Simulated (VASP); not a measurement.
These are PBE GGA, VASP's PBE PAW potentials (set 64) (plane waves; VASP) values and carry that method's errors.

VASP ran on this input.

KPOINTS:
```
Automatic mesh
0
Gamma
4 4 4
0 0 0
```

**INCAR**
```
SYSTEM=MgSe
PREC=Normal; ENCUT=500; LREAL=.FALSE.
LASPH=.TRUE.; NBANDS=88
EDIFF=1E-8; NELM=1; ALGO=Exact
ISMEAR=0; SIGMA=0.01
GGA=PE
LWAVE=.TRUE.; LCHARG=.FALSE.
LOPTICS=.TRUE.
```

File POSCAR:
```
MgSe
1
    0.0000000000     2.7337250000     2.7337250000
    2.7337250000     0.0000000000     2.7337250000
    2.7337250000     2.7337250000     0.0000000000
Mg Se
1 1
Direct
  0.0000000000   0.0000000000   0.0000000000
  0.5000000000   0.5000000000   0.5000000000
```

POTCAR, in this order: Mg_sv_GW Se_GW (PBE.64 set). Program: vasp_std. Read from the step before: WAVECAR.

What VASP printed:

**OSZICAR**
```
       N       E                     dE             d eps       ncg     rms          rms(c)
DIA:   1    -0.215568813819E+02   -0.21557E+02    0.00000E+00     0   0.000E+00
   1 F= -.21556881E+02 E0= -.21556881E+02  d E =-.518919-136
 imaginary and real dielectric function
```

OUTCAR:
```


 plasma frequency squared (from intraband transitions) (eV^2)
  --------------------------------------------------------------------------------------
       0.000       0.000       0.000
       0.000       0.000       0.000
       0.000       0.000       0.000

 plasma frequency squared (from interband transitions, int dw w eps(2)(w)) (eV^2)
  --------------------------------------------------------------------------------------
     441.867       0.000      -0.000      -0.000      -0.000      -0.000
      -0.000       0.000     441.867       0.000      -0.000      -0.000
      -0.000       0.000      -0.000       0.000     441.867       0.000
```
(Selected blocks of OUTCAR.)

OUTCAR:
```
 val. band max:        3.4559208886   @ k =   0.0000   0.0000   0.0000

 cond. band min:       5.2207182546   @ k =   0.5000   0.5000   0.0000



 k-point     1 :       0.0000    0.0000    0.0000
  band No.  band energies     occupation
      1     -71.9547      2.00000
      2     -38.7115      2.00000
      3     -38.7114      2.00000
      4     -38.7114      2.00000
      5      -9.4362      2.00000
      6       3.4559      2.00000
      7       3.4559      2.00000
      8       3.4559      2.00000
      9       5.9716      0.00000
     10      10.8458      0.00000
     11      10.8458      0.00000
     12      10.8458      0.00000
     13      13.3857      0.00000
     14      13.3857      0.00000
     15      14.3984      0.00000
     16      14.6348      0.00000
     17      14.6348      0.00000
     18      14.6349      0.00000
     19      21.4370      0.00000
     20      29.7546      0.00000
     21      29.7546      0.00000
     22      29.7547      0.00000
     23      32.6326      0.00000
     24      32.6326      0.00000
     25      32.6326      0.00000
     26      33.8042      0.00000
     27      33.8044      0.00000
     28      33.8044      0.00000
     29      34.3461      0.00000
     30      34.3461      0.00000
     31      37.4227      0.00000
     32      37.4227      0.00000
     33      42.3474      0.00000
     34      43.5244      0.00000
     35      43.5244      0.00000
     36      43.5245      0.00000
     37      45.0114      0.00000
     38      45.0115      0.00000
     39      45.0115      0.00000
     40      48.2558      0.00000
     41      48.2562      0.00000
     42      48.2562      0.00000
     43      48.4317      0.00000
     44      49.2226      0.00000
     45      49.2227      0.00000
     46      49.2227      0.00000
     47      49.9305      0.00000
     48      49.9306      0.00000
     49      49.9306      0.00000
     50      51.7017      0.00000
     51      51.7017      0.00000
     52      51.7017      0.00000
...
```

The density is held fixed in this step, so its total energy and stress have no physical meaning.

The structure comes from a computed database's MgSe entry (Fm-3m); how it stands against other phases isn't given here. The cell was not relaxed at this level. The k-mesh is coarse (spacing up to 0.50 per Å, 2π included), so the numbers may not be converged in it.
